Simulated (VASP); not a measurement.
Input of a VASP 6.6.1 run:

File INCAR:

```
ALGO = Fast
EDIFF = 1E-6
ENCUT = 520
GGA = PE
ISIF = 2
ISMEAR = -1
LASPH = T
LCHARG = F
LREAL = F
LWAVE = F
NBANDS = 54
NELM = 100
PREC = Accurate
SIGMA = 0.05
```

The input KPOINTS:

```
k-points
0
Gamma
  3 3 3
```

POSCAR

```
Cs2AgBiBr5Cl
1.0
    0.0236180000      5.4692400000      5.3668730000
    5.6660730000     -0.0379070000      5.4283980000
    5.7054530000      5.5701450000     -0.0772880000
Bi Ag Cs Br Cl
1 1 2 5 1
Direct
    0.9919062103      1.0007661520      0.0009398177
    0.4913775347      0.4863503570      0.4838413389
    0.2440684854      0.2526630149      0.2635980883
    0.7775305948      0.7220089959      0.7423422128
    0.2168988458      0.7225449011      0.2863944594
    0.2352676732      0.7885113893      0.7494872633
    0.7427949275      0.2710204280      0.7206395600
    0.2391924283      0.2395128804      0.7643440913
    0.7422195586      0.7453088140      0.2382385957
    0.7443388929      0.2537607692      0.2883340133
```

Potentials or basis: VASP PAW PBE potentials, release 64 (Bi_d, Ag, Cs_sv, Br, Cl).

The run is started by

```console
$ cat potpaw_PBE.64/Bi_d/POTCAR potpaw_PBE.64/Ag/POTCAR potpaw_PBE.64/Cs_sv/POTCAR potpaw_PBE.64/Br/POTCAR potpaw_PBE.64/Cl/POTCAR > POTCAR
$ mpirun -np 1 vasp_std > vasp.out
```

Question: What does it give for the band gap on the k mesh?

Answer: 1.76 eV, indirect (least direct gap 2.35 eV).

Question: Predict the largest force.

Answer: 1.515 eV/Å.

Stress tensor (GPa, compression positive):
```
 2.81 -0.23  0.03
-0.23  2.21  0.24
 0.03  0.24  5.12
```

Caveat: spin-orbit coupling is left out, which as a rule narrows the gap of such compounds by several tenths of an eV. PBE gaps usually lie below the measured ones, often by a third to a half.

Timing: the PBE single point behind this (10 atoms in its input) took 3.6 min of wall time on one MPI rank of Intel Xeon 6975P-C (Granite Rapids). The host was shared with other jobs, which can slow a run.
